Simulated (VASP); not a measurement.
# CoAsPtS2 (Cc) in VASP: notebook, part 2 of 2

VASP 6.6.1. The steps go on from the part before.

## 3. Single point, r2SCAN

File POSCAR:

```
CoAsPtS2
1.0
    3.7815366600      0.0000000000      0.0000000000
    1.8907678200     -7.9919692700      0.0000000000
    0.0000000000      0.0000000000     -5.8917872100
Pt Co As S
2 2 2 4
Direct
    0.2330000000      0.6400000000      0.7500000000
    0.8730000000      0.3600000000      0.2500000000
    0.5060000000      0.0920000000      0.7510000000
    0.5980000000      0.9080000000      0.2510000000
    0.2820000000      0.5400000000      0.1330000000
    0.8220000000      0.4600000000      0.6330000000
    0.4660000000      0.1680000000      0.3500000000
    0.6340000000      0.8320000000      0.8500000000
    0.1660000000      0.7680000000      0.3500000000
    0.9340000000      0.2320000000      0.8500000000
```

File INCAR.step1:

```
SYSTEM = CoAsPtS2
PREC = Accurate ; ENCUT = 520
ISMEAR = -1 ; SIGMA = 0.1
LREAL = .FALSE. ; LASPH = .TRUE.
NELM = 100 ; NBANDS = 47
GGA = PE ; ALGO = Normal
EDIFF = 1E-4 ; LWAVE = .TRUE.
LCHARG = .FALSE.
```

File INCAR.step2:

```
SYSTEM = CoAsPtS2
PREC = Accurate ; ENCUT = 520
EDIFF = 1E-6 ; ISMEAR = -1
SIGMA = 0.1 ; LREAL = .FALSE.
LASPH = .TRUE. ; NELM = 100
ALGO = Normal ; ISIF = 2
LWAVE = .FALSE. ; LCHARG = .FALSE.
METAGGA = R2SCAN ; LMIXTAU = .TRUE.
NBANDS = 47 ; ISTART = 1
```

File KPOINTS:

```
regular mesh
0
G
  5 5 3
  0 0 0
```

Potentials or basis: VASP PAW PBE potentials, release 64 (Pt, Co, As, S).

Command:

```sh
> cat potpaw_PBE.64/Pt/POTCAR potpaw_PBE.64/Co/POTCAR potpaw_PBE.64/As/POTCAR potpaw_PBE.64/S/POTCAR > POTCAR
> cp INCAR.step1 INCAR
> mpirun -np 1 vasp_std > vasp.out
> cp INCAR.step2 INCAR
> mpirun -np 1 vasp_std > vasp.out
```

OUTCAR:

```text
SYSTEM = CoAsPtS2
   PREC = Accurate
   ENCUT = 520
   EDIFF = 1E-6
   ISMEAR = -1
   LREAL = .FALSE.
   LASPH = .TRUE.
   NELM = 100
   ISIF = 2
   METAGGA = R2SCAN
   ISTART = 1

 ion  position               nearest neighbor table
   1  0.233  0.640  0.750-   5 2.39   6 2.47   6 2.48   8 2.50   8 2.51   9 2.57
   2  0.873  0.360  0.250-   6 2.39   5 2.47   5 2.48   7 2.50   7 2.51  10 2.57
   3  0.506  0.092  0.751-   8 2.16  10 2.27  10 2.28   7 2.44
   4  0.598  0.908  0.251-   7 2.16   9 2.27   9 2.28   8 2.44
   5  0.282  0.540  0.133-   9 2.23   1 2.39   2 2.47   2 2.48
   6  0.822  0.460  0.633-  10 2.23   2 2.39   1 2.47   1 2.48
   7  0.466  0.168  0.350-   4 2.16   3 2.44   2 2.50   2 2.51
   8  0.634  0.832  0.850-   3 2.16   4 2.44   1 2.50   1 2.51
   9  0.166  0.768  0.350-   5 2.23   4 2.27   4 2.28   1 2.57
  10  0.934  0.232  0.850-   6 2.23   3 2.27   3 2.28   2 2.57

  LATTYP: Found a base centered orthorhombic cell.
 ALAT       =     3.7815366600
 B/A-ratio  =     4.2268368595
 C/A-ratio  =     1.5580404845

  Lattice vectors:

 A1 = (   1.8907688400,   7.9919692700,   0.0000000000)
 A2 = (   1.8907678200,  -7.9919692700,   0.0000000000)
 A3 = (   0.0000000000,   0.0000000000,  -5.8917872100)

Analysis of symmetry for initial positions (statically):
=====================================================================
 Subroutine PRICEL returns:
 Original cell was already a primitive cell.

 Routine SETGRP: Setting up the symmetry group for a
 base centered orthorhombic supercell.

 Subroutine GETGRP returns: Found  2 space group operations
 (whereof  1 operations were pure point group operations)
 out of a pool of  8 trial point group operations.

The static configuration has the point symmetry C_1 .
 The point group associated with its full space group is C_1h.

Analysis of symmetry for dynamics (positions and initial velocities):
[... 151 lines left out ...]
   LORBIT       =      0    0 simple, 1 ext, 2 COOP (PROOUT), +10 PAW based schemes
   METAGGA = R2SCAN    functional components
   LHFCALC =     F    Hartree Fock is set to
   AEXX    =    0.0000 exact exchange contribution
   IVDW    =     0    specifies the selected vdW correction
   LEPSILON=     F    determine dielectric tensor
   LRPA    =     F    only Hartree local field effects (RPA)
 non-spin polarized calculation
  energy-cutoff  :      520.00
  volume of cell :      178.06
 maximum number of plane-waves:      4811
   NGX = 15   NGY = 31   NGZ = 21

 number of electron      72.0000001 magnetization

 Free energy of the ion-electron system (eV)
  ---------------------------------------------------
  ext. energy  EPLUGINS =         0.00000000
  ---------------------------------------------------
  free energy    TOTEN  =      -193.83730320 eV

  energy without entropy =     -193.58954548  energy(sigma->0) =     -193.71342434

 E-fermi :   6.8365     XC(G=0): -11.3860

 val. band max:        6.8332337862   @ k =  -0.4000  -0.2000   0.3333
 cond. band min:       6.8371097065   @ k =   0.0000   0.0000   0.0000
 fundamental gap:      0.0038759203
 Fermi energy:         6.8365356010

 k-point     1 :       0.0000    0.0000    0.0000
  band No.  band energies     occupation
      1      -9.4771      2.00000
      2      -8.7586      2.00000
      3      -7.4554      2.00000
      4      -7.3030      2.00000
      5      -5.5075      2.00000
      6      -4.8909      2.00000
[... 1189 lines left out ...]
     46      12.3517      0.00000
     47      12.6710      0.00000

------------------------ aborting loop because EDIFF is reached ----------------------------------------

  FORCE on cell =-STRESS in cart. coord.  units (eV):
  Direction    XX          YY          ZZ          XY          YZ          ZX
  --------------------------------------------------------------------------------------
  -------------------------------------------------------------------------------------
  Total       -7.7673146     -2.6394067     -6.4507302     -0.0000002      0.0000000      0.0148329
  in kB      -69.8895598    -23.7491311    -58.0430580     -0.0000015      0.0000000      0.1334653
  external PRESSURE =     -50.5605830 kB  Pullay stress =       0.0000000 kB

 VOLUME and BASIS-vectors are now :
 -----------------------------------------------------------------------------
  energy-cutoff  :      520.00
  volume of cell :      178.06
      direct lattice vectors                 reciprocal lattice vectors
     3.781536660  0.000000000  0.000000000     0.264442762  0.062562786  0.000000000
     1.890767820 -7.991969270  0.000000000     0.000000000 -0.125125606  0.000000000
     0.000000000  0.000000000 -5.891787210     0.000000000  0.000000000 -0.169727786

 POSITION                                       TOTAL-FORCE (eV/Angst)
 -----------------------------------------------------------------------------------
      2.09119     -5.11486     -4.41884        -0.088913     -0.400204      0.796968
      3.98196     -2.87711     -1.47295        -0.088913      0.400204      0.796968
      2.08741     -0.73526     -4.42473        -0.042328     -0.663489      0.772328
      3.97818     -7.25671     -1.47884        -0.042328      0.663489      0.772328
      2.08741     -4.31566     -0.78361         0.036649      0.862784     -0.120621
      3.97818     -3.67631     -3.72950         0.036648     -0.862784     -0.120621
      2.07985     -1.34265     -2.06213         0.058811      0.751697     -1.172778
      3.97061     -6.64932     -5.00802         0.058811     -0.751697     -1.172778
      2.07984     -6.13783     -2.06213         0.035782     -1.475338     -0.275896
      3.97061     -1.85414     -5.00802         0.035782      1.475338     -0.275896
 -----------------------------------------------------------------------------------
    total drift:                                0.000202      0.000033      0.000121

  FREE ENERGIE OF THE ION-ELECTRON SYSTEM (eV)
  ---------------------------------------------------
  free  energy   TOTEN  =      -193.8373031984 eV

  energy  without entropy=     -193.5895454818  energy(sigma->0) =     -193.71342434
```

OSZICAR.step1:

```text
N       E                     dE             d eps       ncg     rms          rms(c)
DAV:   1     0.574524960036E+03    0.57452E+03   -0.31203E+04  2256   0.148E+03
DAV:   2     0.860875238612E+01   -0.56592E+03   -0.53627E+03  2403   0.345E+02
DAV:   3    -0.557760858245E+02   -0.64385E+02   -0.61567E+02  2864   0.126E+02
DAV:   4    -0.585051914392E+02   -0.27291E+01   -0.27001E+01  2746   0.275E+01
DAV:   5    -0.586118594255E+02   -0.10667E+00   -0.10659E+00  3218   0.524E+00    0.258E+01
DAV:   6    -0.664446492292E+02   -0.78328E+01   -0.78926E+01  3038   0.842E+01    0.340E+01
DAV:   7    -0.551145738202E+02    0.11330E+02   -0.31800E+01  2864   0.127E+02    0.171E+01
DAV:   8    -0.549389717942E+02    0.17560E+00   -0.85653E+00  3167   0.172E+01    0.549E+00
DAV:   9    -0.548890474552E+02    0.49924E-01   -0.12641E+00  3248   0.737E+00    0.368E+00
DAV:  10    -0.548217650767E+02    0.67282E-01   -0.58712E-01  3311   0.659E+00    0.123E+00
DAV:  11    -0.548155599407E+02    0.62051E-02   -0.55048E-02  3464   0.204E+00    0.546E-01
DAV:  12    -0.548161213540E+02   -0.56141E-03   -0.70423E-03  3267   0.733E-01    0.326E-01
DAV:  13    -0.548155990286E+02    0.52233E-03   -0.20983E-03  3296   0.376E-01    0.835E-02
DAV:  14    -0.548155932917E+02    0.57369E-05   -0.16138E-04  1636   0.775E-02
   1 F= -.54815593E+02 E0= -.54681772E+02  d E =-.267642E+00
```

Run time: 6.8 min. Hardware: 1 thread of Intel Xeon 6975P-C (Granite Rapids), shared host; peak memory 0.43 GiB.

Results:

```
Free energy            : -193.8373 eV
Pressure               : -5.1 GPa
Largest force          : 1.501 eV/Å
Band gap on the k mesh : none (metal or under the smearing width)
```

Forces in eV/Å, atoms in the order of the input:
```
Pt  -0.089 -0.400  0.797
Pt  -0.089  0.400  0.797
Co  -0.042 -0.663  0.772
Co  -0.042  0.663  0.772
As   0.037  0.863 -0.121
As   0.037 -0.863 -0.121
S    0.059  0.752 -1.173
S    0.059 -0.752 -1.173
S    0.036 -1.475 -0.276
S    0.036  1.475 -0.276
```

Stress tensor (GPa, compression positive):
```
-6.99  0.00  0.01
 0.00 -2.37  0.00
 0.01  0.00 -5.80
```

Levels at points of the mesh, in eV from the Fermi level:
```csv
k point,band 32,band 33,band 34,band 35,band 36,band 37,band 38,band 39
"(0.00, 0.00, 0.00)",-1.10,-0.82,-0.65,0.00,0.21,0.30,0.44,0.99
```

Caveat: the PAW data sets were made with another functional, which shifts forces and pressure a little; the run has no spin polarisation. Spin-orbit coupling is left out, which matters for the levels of Pt.

## 4. Single point, r2SCAN

POSCAR is that of step 3.

File INCAR.step1:

```
SYSTEM = CoAsPtS2
  PREC = Accurate
  ENCUT = 520
  ISMEAR = -1
  SIGMA = 0.1
  LREAL = .False.
  LASPH = .True.
  NELM = 100
  NBANDS = 47
  GGA = PE
  ALGO = Normal
  EDIFF = 1E-4
  LWAVE = .True.
  LCHARG = .False.
```

File INCAR.step2:

```
SYSTEM = CoAsPtS2
  PREC = Accurate
  ENCUT = 520
  EDIFF = 1E-6
  ISMEAR = -1
  SIGMA = 0.1
  LREAL = .False.
  LASPH = .True.
  NELM = 100
  ALGO = Normal
  ISIF = 2
  LWAVE = .False.
  LCHARG = .False.
  METAGGA = R2SCAN
  LMIXTAU = .True.
  NBANDS = 47
  ISTART = 1
```

File KPOINTS:

```
regular mesh
0
Gamma
  5 5 3
  0 0 0
```

Potentials or basis: VASP PAW PBE potentials, release 64 (Pt, Co, As, S).

Command:

```sh
> cat potpaw_PBE.64/Pt/POTCAR potpaw_PBE.64/Co/POTCAR potpaw_PBE.64/As/POTCAR potpaw_PBE.64/S/POTCAR > POTCAR
> cp INCAR.step1 INCAR
> mpirun -np 1 vasp_std > vasp.out
> cp INCAR.step2 INCAR
> mpirun -np 1 vasp_std > vasp.out
```

OUTCAR:

```text
SYSTEM = CoAsPtS2
   PREC = Accurate
   ENCUT = 520
   EDIFF = 1E-6
   ISMEAR = -1
   LREAL = .False.
   LASPH = .True.
   NELM = 100
   ISIF = 2
   METAGGA = R2SCAN
   ISTART = 1

 ion  position               nearest neighbor table
   1  0.233  0.640  0.750-   5 2.39   6 2.47   6 2.48   8 2.50   8 2.51   9 2.57
   2  0.873  0.360  0.250-   6 2.39   5 2.47   5 2.48   7 2.50   7 2.51  10 2.57
   3  0.506  0.092  0.751-   8 2.16  10 2.27  10 2.28   7 2.44
   4  0.598  0.908  0.251-   7 2.16   9 2.27   9 2.28   8 2.44
   5  0.282  0.540  0.133-   9 2.23   1 2.39   2 2.47   2 2.48
   6  0.822  0.460  0.633-  10 2.23   2 2.39   1 2.47   1 2.48
   7  0.466  0.168  0.350-   4 2.16   3 2.44   2 2.50   2 2.51
   8  0.634  0.832  0.850-   3 2.16   4 2.44   1 2.50   1 2.51
   9  0.166  0.768  0.350-   5 2.23   4 2.27   4 2.28   1 2.57
  10  0.934  0.232  0.850-   6 2.23   3 2.27   3 2.28   2 2.57

  LATTYP: Found a base centered orthorhombic cell.
 ALAT       =     3.7815366600
 B/A-ratio  =     4.2268368595
 C/A-ratio  =     1.5580404845

  Lattice vectors:

 A1 = (   1.8907688400,   7.9919692700,   0.0000000000)
 A2 = (   1.8907678200,  -7.9919692700,   0.0000000000)
 A3 = (   0.0000000000,   0.0000000000,  -5.8917872100)

Analysis of symmetry for initial positions (statically):
=====================================================================
 Subroutine PRICEL returns:
 Original cell was already a primitive cell.

 Routine SETGRP: Setting up the symmetry group for a
 base centered orthorhombic supercell.

 Subroutine GETGRP returns: Found  2 space group operations
 (whereof  1 operations were pure point group operations)
 out of a pool of  8 trial point group operations.

The static configuration has the point symmetry C_1 .
 The point group associated with its full space group is C_1h.

Analysis of symmetry for dynamics (positions and initial velocities):
[... 151 lines left out ...]
   LORBIT       =      0    0 simple, 1 ext, 2 COOP (PROOUT), +10 PAW based schemes
   METAGGA = R2SCAN    functional components
   LHFCALC =     F    Hartree Fock is set to
   AEXX    =    0.0000 exact exchange contribution
   IVDW    =     0    specifies the selected vdW correction
   LEPSILON=     F    determine dielectric tensor
   LRPA    =     F    only Hartree local field effects (RPA)
 non-spin polarized calculation
  energy-cutoff  :      520.00
  volume of cell :      178.06
 maximum number of plane-waves:      4811
   NGX = 15   NGY = 31   NGZ = 21

 number of electron      72.0000001 magnetization

 Free energy of the ion-electron system (eV)
  ---------------------------------------------------
  ext. energy  EPLUGINS =         0.00000000
  ---------------------------------------------------
  free energy    TOTEN  =      -193.83730320 eV

  energy without entropy =     -193.58954548  energy(sigma->0) =     -193.71342434

 E-fermi :   6.8365     XC(G=0): -11.3860

 val. band max:        6.8332337862   @ k =  -0.4000  -0.2000   0.3333
 cond. band min:       6.8371097066   @ k =   0.0000   0.0000   0.0000
 fundamental gap:      0.0038759203
 Fermi energy:         6.8365356010

 k-point     1 :       0.0000    0.0000    0.0000
  band No.  band energies     occupation
      1      -9.4771      2.00000
      2      -8.7586      2.00000
      3      -7.4554      2.00000
      4      -7.3030      2.00000
      5      -5.5075      2.00000
      6      -4.8909      2.00000
[... 1189 lines left out ...]
     46      12.3517      0.00000
     47      12.6710      0.00000

------------------------ aborting loop because EDIFF is reached ----------------------------------------

  FORCE on cell =-STRESS in cart. coord.  units (eV):
  Direction    XX          YY          ZZ          XY          YZ          ZX
  --------------------------------------------------------------------------------------
  -------------------------------------------------------------------------------------
  Total       -7.7673147     -2.6394067     -6.4507302     -0.0000002      0.0000000      0.0148329
  in kB      -69.8895609    -23.7491311    -58.0430578     -0.0000015      0.0000000      0.1334654
  external PRESSURE =     -50.5605833 kB  Pullay stress =       0.0000000 kB

 VOLUME and BASIS-vectors are now :
 -----------------------------------------------------------------------------
  energy-cutoff  :      520.00
  volume of cell :      178.06
      direct lattice vectors                 reciprocal lattice vectors
     3.781536660  0.000000000  0.000000000     0.264442762  0.062562786  0.000000000
     1.890767820 -7.991969270  0.000000000     0.000000000 -0.125125606  0.000000000
     0.000000000  0.000000000 -5.891787210     0.000000000  0.000000000 -0.169727786

 POSITION                                       TOTAL-FORCE (eV/Angst)
 -----------------------------------------------------------------------------------
      2.09119     -5.11486     -4.41884        -0.088913     -0.400204      0.796968
      3.98196     -2.87711     -1.47295        -0.088913      0.400204      0.796968
      2.08741     -0.73526     -4.42473        -0.042328     -0.663489      0.772328
      3.97818     -7.25671     -1.47884        -0.042328      0.663489      0.772328
      2.08741     -4.31566     -0.78361         0.036649      0.862784     -0.120621
      3.97818     -3.67631     -3.72950         0.036648     -0.862784     -0.120621
      2.07985     -1.34265     -2.06213         0.058811      0.751697     -1.172778
      3.97061     -6.64932     -5.00802         0.058811     -0.751697     -1.172778
      2.07984     -6.13783     -2.06213         0.035782     -1.475338     -0.275896
      3.97061     -1.85414     -5.00802         0.035782      1.475338     -0.275896
 -----------------------------------------------------------------------------------
    total drift:                                0.000202      0.000033      0.000121

  FREE ENERGIE OF THE ION-ELECTRON SYSTEM (eV)
  ---------------------------------------------------
  free  energy   TOTEN  =      -193.8373031990 eV

  energy  without entropy=     -193.5895454824  energy(sigma->0) =     -193.71342434
```

OSZICAR.step1:

```text
N       E                     dE             d eps       ncg     rms          rms(c)
DAV:   1     0.574524960036E+03    0.57452E+03   -0.31203E+04  2256   0.148E+03
DAV:   2     0.860875238578E+01   -0.56592E+03   -0.53627E+03  2403   0.345E+02
DAV:   3    -0.557760858239E+02   -0.64385E+02   -0.61567E+02  2864   0.126E+02
DAV:   4    -0.585051914397E+02   -0.27291E+01   -0.27001E+01  2746   0.275E+01
DAV:   5    -0.586118594260E+02   -0.10667E+00   -0.10659E+00  3218   0.524E+00    0.258E+01
DAV:   6    -0.664446492289E+02   -0.78328E+01   -0.78926E+01  3038   0.842E+01    0.340E+01
DAV:   7    -0.551145738199E+02    0.11330E+02   -0.31800E+01  2864   0.127E+02    0.171E+01
DAV:   8    -0.549389717934E+02    0.17560E+00   -0.85653E+00  3167   0.172E+01    0.549E+00
DAV:   9    -0.548890474552E+02    0.49924E-01   -0.12641E+00  3248   0.737E+00    0.368E+00
DAV:  10    -0.548217650773E+02    0.67282E-01   -0.58712E-01  3311   0.659E+00    0.123E+00
DAV:  11    -0.548155599409E+02    0.62051E-02   -0.55048E-02  3464   0.204E+00    0.546E-01
DAV:  12    -0.548161213526E+02   -0.56141E-03   -0.70423E-03  3267   0.733E-01    0.326E-01
DAV:  13    -0.548155990290E+02    0.52232E-03   -0.20983E-03  3296   0.376E-01    0.835E-02
DAV:  14    -0.548155932922E+02    0.57367E-05   -0.16138E-04  1636   0.775E-02
   1 F= -.54815593E+02 E0= -.54681772E+02  d E =-.267642E+00
```

Wall time 7.1 min (1 thread of AMD EPYC 9R45 (Zen 5), shared host); peak memory 0.41 GiB.

Results:

| Property | Result |
| --- | --- |
| Free energy | -193.8373 eV |
| Pressure | -5.1 GPa |
| Largest force | 1.501 eV/Å |
| Band gap on the k mesh | none (metal or under the smearing width) |

Forces in eV/Å, atoms in the order of the input:
```
Pt  -0.089 -0.400  0.797
Pt  -0.089  0.400  0.797
Co  -0.042 -0.663  0.772
Co  -0.042  0.663  0.772
As   0.037  0.863 -0.121
As   0.037 -0.863 -0.121
S    0.059  0.752 -1.173
S    0.059 -0.752 -1.173
S    0.036 -1.475 -0.276
S    0.036  1.475 -0.276
```

Caveat: the PAW data sets were made with another functional, which shifts forces and pressure a little; the run has no spin polarisation.
